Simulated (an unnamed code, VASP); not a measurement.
**Mg3PbO (antiperovskite type (invented)): VASP beside the unnamed code**

One calculation is typed for both programs; each brings its own data sets. How far apart do they land? The cell is generated by rule, not measured, and may not be a known phase. The cell is taken from a series of runs on this material, whose earlier steps may have relaxed, scaled, displaced or heated it; both programs get it as it stands.

Calculated with the unnamed code; plane waves, with VASP 6.6.1 beside it; PBE.

## 1. Set-up

Symmetry: Pm-3m, No. 221, cubic system. The conventional cell has a = 4.430 Å, b = 4.430 Å, c = 4.430 Å, α = 90.00°, β = 90.00°, γ = 90.00°. Pb has 12 Mg at 3.13 Å nearest. Nearest to O lie 6 Mg at 2.21 Å. Nearest to Mg lie 2 O at 2.21 Å. Farther neighbours and most contacts between anions are not listed.

Structure file:

```xyz
5
Lattice="4.4298 0.0000 0.0000 0.0000 4.4298 0.0000 0.0000 0.0000 4.4298" Properties=species:S:1:pos:R:3 pbc="T T T"
Pb    0.0000    0.0000    0.0000
O     2.2149    2.2149    2.2149
Mg    2.2149    2.2149    0.0000
Mg    2.2149    0.0000    2.2149
Mg    0.0000    2.2149    2.2149
```

## 2. VASP: relaxation of cell and atoms, PBE

The relaxed volume is the usual yardstick between codes: in a stiff, nearly cubic crystal its relative difference is about their pressure difference at one cell divided by the bulk modulus.

Lines of VASP's logs that name or quote its potential files are left out.

The input, INCAR:

```
PREC     = Accurate       # precision mode
ENCUT    = 600            # plane-wave cutoff, eV
EDIFF    = 1E-7           # SCF threshold, eV
ISMEAR   = 0              # smearing method
SIGMA    = 0.1            # smearing width, eV
LREAL    = False          # projectors in reciprocal space
LASPH    = True           # aspherical terms in the spheres
NELM     = 80             # most SCF steps
ALGO     = Normal         # electronic algorithm
ISIF     = 3              # what is computed and relaxed
LWAVE    = False          # write WAVECAR
LCHARG   = False          # write CHGCAR
GGA      = PE             # functional
IBRION   = 2              # ionic algorithm
NSW      = 100            # ionic steps
EDIFFG   = -0.005         # ionic threshold
```

The input, POSCAR:

```
Mg3PbO
1.0
    4.4298038529      0.0000000000      0.0000000000
    0.0000000000      4.4298038529      0.0000000000
    0.0000000000      0.0000000000      4.4298038529
Pb O Mg
1 1 3
Direct
    0.0000000000      0.0000000000      0.0000000000
    0.5000000000      0.5000000000      0.5000000000
    0.5000000000      0.5000000000      0.0000000000
    0.5000000000      0.0000000000      0.5000000000
    0.0000000000      0.5000000000      0.5000000000
```

The input, KPOINTS:

```
regular mesh
0
Gamma
  8 8 8
```

Potentials, in the order of the species: Pb_d, O and Mg (PBE family, release 64).

The run is started by

```
> mpirun -np 1 vasp_std > vasp.out
```

Numbers of over 12 decimals in the logs are rounded to 6 here.

Log:

```text
[banner, memory and clock lines left out]
POSCAR found type information on POSCAR PbO Mg
 POSCAR found :  3 types and       5 ions
 LDA part: xc-table for (Slater+PW92), standard interpolation
 POSCAR, INCAR and KPOINTS ok, starting setup
 FFT: planning ... GRIDC
 FFT: planning ... GRID_SOFT
 FFT: planning ... GRID
 WAVECAR not read
 entering main loop
N       E                     dE             d eps       ncg     rms          rms(c)
DAV:   1     0.208778769685E+03    0.20878E+03   -0.12790E+04  1190   0.161E+03
DAV:   2     0.371105625962E+01   -0.20507E+03   -0.20005E+03  1273   0.366E+02
DAV:   3    -0.193536254437E+02   -0.23065E+02   -0.22640E+02  1526   0.120E+02
DAV:   4    -0.199974897221E+02   -0.64386E+00   -0.64141E+00  1368   0.232E+01
DAV:   5    -0.200149245388E+02   -0.17435E-01   -0.17430E-01  1558   0.390E+00    0.831E+00
DAV:   6    -0.179363538464E+02    0.20786E+01   -0.14218E+01  1225   0.220E+01    0.367E+00
DAV:   7    -0.178667818634E+02    0.69572E-01   -0.13387E+00  1310   0.793E+00    0.190E+00
DAV:   8    -0.178313568231E+02    0.35425E-01   -0.50855E-01  1280   0.527E+00    0.111E+00
DAV:   9    -0.178074503257E+02    0.23906E-01   -0.18073E-01  1278   0.283E+00    0.199E-01
DAV:  10    -0.178083889804E+02   -0.93865E-03   -0.15613E-02  1252   0.822E-01    0.118E-01
DAV:  11    -0.178081894027E+02    0.19958E-03   -0.10069E-03  1601   0.279E-01    0.365E-02
DAV:  12    -0.178081988035E+02   -0.94008E-05   -0.88637E-04  1275   0.187E-01    0.422E-02
DAV:  13    -0.178081641317E+02    0.34672E-04   -0.26840E-04  1362   0.116E-01    0.286E-03
DAV:  14    -0.178081660493E+02   -0.19176E-05   -0.19157E-05  1263   0.254E-02    0.173E-03
DAV:  15    -0.178081660955E+02   -0.46196E-07   -0.13947E-06  1410   0.762E-03    0.710E-04
DAV:  16    -0.178081660976E+02   -0.20609E-08   -0.28586E-07   970   0.325E-03
   1 F= -.17808166E+02 E0= -.17806501E+02  d E =-.178082E+02
       N       E                     dE             d eps       ncg     rms          rms(c)
DAV:   1    -0.178094502386E+02   -0.12841E-02   -0.31473E-02  1357   0.269E+00    0.204E-01
DAV:   2    -0.178083531495E+02    0.10971E-02   -0.47392E-03  1263   0.829E-01    0.572E-02
DAV:   3    -0.178082539041E+02    0.99245E-04   -0.45097E-04  1489   0.267E-01    0.188E-02
DAV:   4    -0.178082444301E+02    0.94740E-05   -0.54669E-05  1535   0.935E-02    0.731E-03
DAV:   5    -0.178082448269E+02   -0.39681E-06   -0.96668E-06  1409   0.190E-02    0.296E-03
DAV:   6    -0.178082452470E+02   -0.42008E-06   -0.69444E-06  1284   0.164E-02    0.489E-03
DAV:   7    -0.178082457497E+02   -0.50275E-06   -0.27911E-06  1203   0.101E-02    0.232E-04
DAV:   8    -0.178082458698E+02   -0.12003E-06   -0.21148E-07  1008   0.348E-03    0.299E-04
DAV:   9    -0.178082458712E+02   -0.14256E-08   -0.61186E-09   617   0.694E-04
   2 F= -.17808246E+02 E0= -.17806600E+02  d E =-.797736E-04
[... lines that VASP prints between these steps are left out, but for these:]
 reached required accuracy - stopping structural energy minimisation
```

From OUTCAR (step 2):

```text
 ion  position               nearest neighbor table
   1  0.000  0.000  0.000-   3 3.13   4 3.13   5 3.13   4 3.13   5 3.13   3 3.13   5 3.13   5 3.13
                             3 3.13   4 3.13   4 3.13   3 3.13
   2  0.500  0.500  0.500-   3 2.21   4 2.21   5 2.21   3 2.21   4 2.21   5 2.21
   3  0.500  0.500  0.000-   2 2.21   2 2.21   4 3.13   5 3.13   1 3.13   4 3.13   5 3.13   1 3.13
                             4 3.13   4 3.13   1 3.13   5 3.13   5 3.13   1 3.13
   4  0.500  0.000  0.500-   2 2.21   2 2.21   3 3.13   5 3.13   1 3.13   3 3.13   1 3.13   3 3.13
                             5 3.13   3 3.13   1 3.13   5 3.13   1 3.13   5 3.13
   5  0.000  0.500  0.500-   2 2.21   2 2.21   3 3.13   4 3.13   1 3.13   3 3.13   1 3.13   4 3.13
                             1 3.13   1 3.13   3 3.13   4 3.13   3 3.13   4 3.13

----------------------------------------------------------------------------------------

  volume of cell :      86.9268

  direct lattice vectors                    reciprocal lattice vectors
     4.429803853  0.000000000  0.000000000     0.225743630  0.000000000  0.000000000
     0.000000000  4.429803853  0.000000000     0.000000000  0.225743630  0.000000000
     0.000000000  0.000000000  4.429803853     0.000000000  0.000000000  0.225743630

 Following reciprocal coordinates:
            Coordinates               Weight
  0.000000  0.000000  0.000000      1.000000
  0.125000  0.000000  0.000000      6.000000
  0.250000  0.000000  0.000000      6.000000
  0.375000  0.000000  0.000000      6.000000
  0.500000  0.000000  0.000000      3.000000
  0.125000  0.125000  0.000000     12.000000
  0.250000  0.125000  0.000000     24.000000
  0.375000  0.125000  0.000000     24.000000
  0.500000  0.125000  0.000000     12.000000
  0.250000  0.250000  0.000000     12.000000
[...]
11       2.7527      2.00000
     12       3.4741      2.00000
     13       6.0758      0.04155
     14       6.2728      0.00000
     15       7.9822      0.00000
     16       9.1515      0.00000
     17       9.8502      0.00000

 k-point    14 :       0.5000    0.3750    0.0000
  band No.  band energies     occupation
      1     -13.5001      2.00000
      2     -10.6124      2.00000
      3     -10.6022      2.00000
      4     -10.6003      2.00000
      5     -10.5876      2.00000
      6     -10.5503      2.00000
      7      -3.0011      2.00000
      8      -0.6423      2.00000
      9      -0.4667      2.00000
     10       0.4880      2.00000
     11       2.9083      2.00000
     12       3.4833      2.00000
     13       5.8299      1.84996
     14       6.2458      0.00001
     15       8.0285      0.00000
     16       9.0675      0.00000
     17       9.4437      0.00000

 k-point    15 :       0.5000    0.5000    0.0000
  band No.  band energies     occupation
      1     -13.4943      2.00000
      2     -10.6139      2.00000
      3     -10.6019      2.00000
      4     -10.6019      2.00000
      5     -10.5860      2.00000
      6     -10.5457      2.00000
      7      -2.8051      2.00000
      8      -0.7450      2.00000
      9      -0.7450      2.00000
     10       0.4962      2.00000
     11       3.3501      2.00000
     12       3.3501      2.00000
     13       5.2535      2.00000
     14       6.5066      0.00000
     15       8.0183      0.00000
     16       8.9611      0.00000
     17       8.9611      0.00000

 k-point    16 :       0.1250    0.1250    0.1250
  band No.  band energies     occupation
      1     -13.5610      2.00000
      2     -10.5988      2.00000
      3     -10.5988      2.00000
      4     -10.5951      2.00000
      5     -10.5951      2.00000
      6     -10.5949      2.00000
      7      -3.8785      2.00000
      8       0.1306      2.00000
      9       0.1306      2.00000
     10       0.4977      2.00000
     11       3.8107      2.00000
     12       4.6361      2.00000
     13       4.6361      2.00000
     14       8.0717      0.00000
     15       8.0717      0.00000
     16       8.2669      0.00000
     17      10.0742      0.00000

 [... further k-points ...]

------------------------ aborting loop because EDIFF is reached ----------------------------------------

  FORCE on cell =-STRESS in cart. coord.  units (eV):
  Direction    XX          YY          ZZ          XY          YZ          ZX
  --------------------------------------------------------------------------------------
  augment   131.57266   131.57266   131.57266    -0.00000    -0.00000     0.00000
  -------------------------------------------------------------------------------------
  Total        0.0030869      0.0030869      0.0030869      0.0000000     -0.0000000      0.0000000
  in kB        0.0570197      0.0570197      0.0570197      0.0000000     -0.0000000      0.0000000
  external PRESSURE =       0.0570197 kB  Pullay stress =       0.0000000 kB

 VOLUME and BASIS-vectors are now :
 -----------------------------------------------------------------------------
  energy-cutoff  :      600.00
  volume of cell :       86.74
      direct lattice vectors                 reciprocal lattice vectors
     4.426585893 -0.000000000  0.000000000     0.225907737  0.000000000 -0.000000000
    -0.000000000  4.426585893 -0.000000000     0.000000000  0.225907737 -0.000000000
     0.000000000  0.000000000  4.426585893    -0.000000000  0.000000000  0.225907737

 POSITION                                       TOTAL-FORCE (eV/Angst)
 -----------------------------------------------------------------------------------
      0.00000      0.00000      0.00000         0.000000      0.000000      0.000000
      2.21329      2.21329      2.21329        -0.000000      0.000000      0.000000
      2.21329      2.21329      0.00000         0.000000     -0.000000      0.000000
      2.21329      0.00000      2.21329         0.000000     -0.000000      0.000000
     -0.00000      2.21329      2.21329         0.000000     -0.000000      0.000000
 -----------------------------------------------------------------------------------
    total drift:                                0.000000      0.000000      0.000000

  FREE ENERGIE OF THE ION-ELECTRON SYSTEM (eV)
  ---------------------------------------------------
  free  energy   TOTEN  =       -17.8082458712 eV

  energy  without entropy=      -17.8049548791  energy(sigma->0) =      -17.80660038

 reached required accuracy - stopping structural energy minimisation

[... 8 further parts left out ...]
```

## 3. The unnamed code: relaxation of cell and atoms, PBE

The unnamed code runs on its default PAW (the set named soft_2) files.

The same cell, functional, mesh and smearing now go to the unnamed code, which takes its cutoff from its data sets.

The input, input.yaml:

```yaml
crystal:
  lattice:
    - [4.4298038529, 0.0, 0.0]
    - [0.0, 4.4298038529, 0.0]
    - [0.0, 0.0, 4.4298038529]
  atoms:
    - { symbol: Pb, position: [0.0, 0.0, 0.0] }
    - { symbol: O, position: [0.5, 0.5, 0.5] }
    - { symbol: Mg, position: [0.5, 0.5, 0.0] }
    - { symbol: Mg, position: [0.5, 0.0, 0.5] }
    - { symbol: Mg, position: [0.0, 0.5, 0.5] }
kpoints:
  mp_grid: { grid: [8, 8, 8] }
hamiltonian:
  xc: pbe
scf:
  occupations: { method: gaussian, width: 0.1 }
output:
  forces: true
  stress: true
  eigenvalues: true
  write_density: true
  write_potential: true
  elf: true
  volumetric_format: npy
relax:
  adjacent_minimum: "off"
  f_tol: 0.005
  max_steps: 80
  cell: { stress_tol: 0.05 }
```

The run is started by

```
> dft run input.yaml --threads 4 --pin off --max-ram 9216MiB --backend cpu --events-out ev --progress --plain --runs-dir out
```

Log:

```text
Engine: dft, x86_64-unknown-linux-gnu
Pseudopotentials: kind: paw
Pseudopotential: Pb, paw, valence charge 14, recommended cutoff 420 eV (normal), Pb.paw
Pseudopotential: O, paw, valence charge 6, recommended cutoff 420 eV (normal), O.paw
Pseudopotential: Mg, paw, valence charge 10, recommended cutoff 420 eV (normal), Mg.paw
Functional definition: PBE
  parameter kappa = 0.804
  parameter beta = 0.066725
  exchange = pbe_x(kappa = kappa, mu = beta*pi^2/3)
  correlation = pbe_c(beta = beta)
Crystal: 5 atoms, lattice volume = 86.927 Å³
Basis set: ecut = 420 eV, 1743 PW (Γ), exchange–correlation on 60×60×60 points (8 copies of the dense FFT grid, shifted against one another)
Bands: 30, of which v1, the nominal top of the filled ones, is band 25 counted from 1 (24 counted from 0)
Symmetry: 48 space group operations
Space group: Pm-3m (ITA 221), of the structure as read, at distance tolerance 4.4e-5 Å
k-points: 35 of 512
Non-local potential: Pb, projectors of the file, l = 0: 2, l = 1: 2, l = 2: 2, l = 3: 2
Non-local potential: O, projectors of the file, l = 0: 2, l = 1: 2, l = 2: 1
Non-local potential: Mg, projectors of the file, l = 0: 3, l = 1: 2, l = 2: 1
PAW form: soft (Blöchl's): semilocal exchange-correlation on the pseudo side does not see the compensation charge
PAW one-centre angular grid: Pb, 590 points (default); XC on 64 Gauss nodes
PAW one-centre angular grid: O, 110 points (default); XC on 64 Gauss nodes
PAW one-centre angular grid: Mg, 110 points (default); XC on 64 Gauss nodes
Initial density: superposition of atomic densities (neutral atoms: chi_scale 0, normalization atom), corrected by the library's trained network
Initial wavefunctions: pseudopotential atomic-orbital guess
Functional: x = pbe(κ = 0.804, μ = 0.219515), c = pbe(β = 0.066725)
SCF iter   1: F=—  HF=-18247.490999 eV  |F-HF|=—  |Δ(HF+E_count)|=         —  Δρ=3.30e-3  dr2=2.86e-2  ethr=1.77e-3  ⟨swp⟩=7.5  Hψ=5220  notcnv=0
preconditioner: auto → Resta (q_TF=auto, 2.488 Å⁻¹)  ε∞=3.3  [insulator: Δε(μ)=0.140 eV  Ē_g=13.516 eV  σ=0.100 eV  W_gap=0.66  n_scr=26 (ndim 8)  ℏωp=20.3 eV  f_vac=0.000  D(μ)=0.68/eV (n_scr^D=0)  ε∞_Penn≈3.3]
SCF iter   2: F=—  HF=-18247.485292 eV  |F-HF|=—  |Δ(HF+E_count)|=   5.71e-3  Δρ=2.37e-3  dr2=6.17e-3  ethr=5.72e-5  ⟨swp⟩=1.9  Hψ=1402  notcnv=0
SCF iter   3: F=—  HF=-18247.483836 eV  |F-HF|=—  |Δ(HF+E_count)|=   1.46e-3  Δρ=9.59e-4  dr2=2.11e-3  ethr=1.23e-5  ⟨swp⟩=2.0  Hψ=1471  notcnv=0
SCF iter   4: F=—  HF=-18247.483274 eV  |F-HF|=—  |Δ(HF+E_count)|=   5.63e-4  Δρ=2.48e-4  dr2=5.38e-5  ethr=4.21e-6  ⟨swp⟩=2.0  Hψ=1181  notcnv=0  defer=1
SCF iter   5: F=—  HF=-18247.482975 eV  |F-HF|=—  |Δ(HF+E_count)|=   2.98e-4  Δρ=5.35e-5  dr2=3.95e-6  ethr=1.08e-7  ⟨swp⟩=2.0  Hψ=1586  notcnv=0  defer=1
SCF iter   6: F=—  HF=-18247.482975 eV  |F-HF|=—  |Δ(HF+E_count)|=   7.46e-7  Δρ=1.29e-5  dr2=2.14e-7  ethr=7.90e-9  ⟨swp⟩=2.1  Hψ=1334  notcnv=0  defer=1
SCF iter   7: F=-18247.482975 eV  HF=-18247.482975 eV  |F-HF|=1.64e-8  |Δ(HF+E_count)|=   8.67e-9  Δρ=3.94e-6  dr2=1.37e-8  ethr=2.00e-10  ⟨swp⟩=12.7  Hψ=8062  notcnv=0
SCF 1 converged in 7 iterations: F = -18247.482975 eV  dr2 = 1.37e-8
  greatest PAW one-centre occupation: 1.000 electrons in one spin orbital (limit 2), on the Mg atom at site 4 (counted from 0), in its partial waves of l = 0
relax step   1: F+E_penalty+E_count = -18247.48297461 eV  Δ(F+E_penalty+E_count) = +0.000e0 eV  max|allowed force component| = 3.752e-29 eV/Å  Δτ_max = 0.0000 Å  P = +0.195 GPa  Ω = 86.927 Å³  (7 SCF iters, dr2 threshold 1.00e-7 eV, accepted)
[...]
relax step   2: F+E_penalty+E_count = -18247.48293398 eV  Δ(F+E_penalty+E_count) = +4.062e-5 eV  max|allowed force component| = 2.257e-29 eV/Å  Δτ_max = 0.0000 Å  P = +0.032 GPa  Ω = 87.139 Å³  energy of the carried Pulay correction = -1.907e-4 eV  (4 SCF iters, dr2 threshold 9.48e-8 eV, accepted)
[...]
relax step   3: F+E_penalty+E_count = -18247.48312792 eV  Δ(F+E_penalty+E_count) = -1.939e-4 eV  max|allowed force component| = 1.037e-29 eV/Å  Δτ_max = 0.0000 Å  P = +0.036 GPa  Ω = 87.139 Å³  stress off target by 3.57e-2 GPa  SCF on the basis re-selected at this cell (its energy is not comparable with the rows above)  (5 SCF iters)
basis re-selected at this cell: Δ(F+E_penalty+E_count) = -1.939e-4 eV, ΔP = +0.004 GPa vs the last step (what re-selecting the basis moved, of the pressure what is left beyond the Pulay correction that the steps carried, after the strain that the cell walked since its last selection, with what the two solves' SCF thresholds leave and, on support functions, any second-order correction that the steps lacked; it is no m [...]
SCF converged after 5 iterations
Free energy (F): -18247.483128 eV
Harris-Foulkes:  -18247.483128 eV  (|F-HF|=1.09e-11)
Internal energy: -18247.479791 eV  (E = F + TS)
E sigma→0 (E₀):  -18247.481460 eV
Entropy (-TS):   -0.003336 eV (-0.667 meV/atom)
Fermi energy:    9.809340 eV
--- Per-component energies (eV) ---
  E_band       = -1023.991683
  E_kinetic    = 698.061828
  E_local      = -5822.212002  (includes V_loc(G=0)·N_el)
  E_nonlocal   = 682.540899
  E_hartree    = 2111.057137
  E_xc         = -382.938193
  E_vxc        = -341.260661  (∫ρ·V_xc dr)
  E_paw        = -11445.540092  (= ΣΔE_a)
  E_vpaw       = -463.238508  (= ΣTr[D̂ρ^β])
  E_aug_tail   = 0.002415  (compensation charges beyond the density's cutoff)
  E_ewald      = -4088.451784
  E_smearing   = -0.003336  (= −TS)
  E_closure    = 0.000000  (closes the sum)
  Σ components = -18247.483128   (vs F -18247.483128, Δ=0.00e0)
--- Forces (eV/Å), atoms counted from 1 ---
  atom   1  Pb     0.00000000    -0.00000000     0.00000000
  atom   2  O      0.00000000    -0.00000000     0.00000000
  atom   3  Mg    -0.00000000    -0.00000000     0.00000000
  atom   4  Mg    -0.00000000    -0.00000000    -0.00000000
  atom   5  Mg     0.00000000    -0.00000000     0.00000000
  max |Σ_I F_I| component: 3.84e-29 eV/Å
--- Stress (GPa, compression-positive) ---
        0.035663      -0.000000      -0.000000
       -0.000000       0.035663       0.000000
       -0.000000       0.000000       0.035663
  P = ⅓ Tr σ = 0.0357 GPa (0.357 kbar)
--- Band table (eV; the first three rows and the last of 35) ---
  k-point 0: bands = [... 21 lower, 4.1520, 9.4005, 9.4005, 9.4005, 10.1639, 10.4739, 10.4739, 15.8812, ... 1 higher]
  k-point 1: bands = [... 21 lower, 4.1785, 8.0741, 9.3850, 9.3850, 10.5010, 10.5804, 11.8709, 14.9367, ... 1 higher]
  k-point 2: bands = [... 21 lower, 4.2444, 6.6444, 9.3388, 9.3388, 10.8954, 11.0098, 13.9285, 14.2102, ... 1 higher]
  k-point 34: bands = [... 21 lower, 3.7483, 6.3764, 6.3764, 6.3764, 11.3077, 11.3077, 11.3077, 13.0275, ... 1 higher]
--- Relaxed structure (2 steps of the walk, 2 accepted, 1 SCFs on fresh bases) ---
  F+E_penalty+E_count = -18247.48312792 eV   max|allowed force component| = 1.037e-29 eV/Å   (the final SCF, on the basis selected at the relaxed cell)
  cell:  # Å, volume = 87.1395 Å³
    - [4.433414, 0, 0]
    - [0, 4.433414, 0]
    - [0, 0, 4.433414]
  atoms:
    - { symbol: Pb, position: [0, 0, 0] }
    - { symbol: O, position: [0.5, 0.5, 0.5] }
    - { symbol: Mg, position: [0.5, 0.5, 0] }
    - { symbol: Mg, position: [0.5, 0, 0.5] }
    - { symbol: Mg, position: [0, 0.5, 0.5] }
```

Wall time 3.1 s (4 threads of Intel Xeon 6975P-C (Granite Rapids), shared host); peak memory 0.48 GiB.

In the SCF lines HF is the Harris–Foulkes energy and dr2 the Hartree energy of the density residual, in eV; the loop may stop once dr2 is under the threshold and the program's other checks hold. Hψ counts applications of the Hamiltonian.

## 4. Differences

Known differences besides the potentials themselves: the data sets hold 50 valence electrons in the unnamed code (on its default PAW (the set named soft_2) files) and 26 in VASP; the cutoff is 420 eV in the unnamed code and 600 eV in VASP; the unnamed code adds a Pulay correction to the stress that steers its cell, VASP none. Total energies have different zeros and are not compared.

Both answers:

```
                                         quantity  unnamed  VASP  difference
                                      volume (Å³)   87.14  86.74     +0.46 %
edge a after relaxation, in the typed setting (Å)   4.433  4.427     +0.15 %
```

## 5. What came out

| Item | Value |
| --- | --- |
| difference in volume (relaxation of cell and atoms, PBE) | 0.46 % |

In words: The difference in volume is 0.46 % (relaxation of cell and atoms, PBE), within the 1.2 % picked in this series as the mark of a large difference, as far as the stopping tolerances let one tell. The data sets hold unlike numbers of valence electrons (50 in the unnamed code and 26 in VASP), so part of the differences may come from the potentials. How closely two codes agree says nothing of how well the functional describes the real material.

[Lines on the potential files, build, host, timing and source positions are cut from VASP's logs without a mark.]

[Logs are printed without paths, hosts, clocks, repeated set-up lines and the standing remarks that a program may print on its own settings, such as how far it seeks lower states.]

[Hosts, paths, dates, database ids (printed as entryN), source tags and the programs' standing remarks are cut or masked in the printed files.]

[VASP runs that did not converge can be left out without a line of their own.]
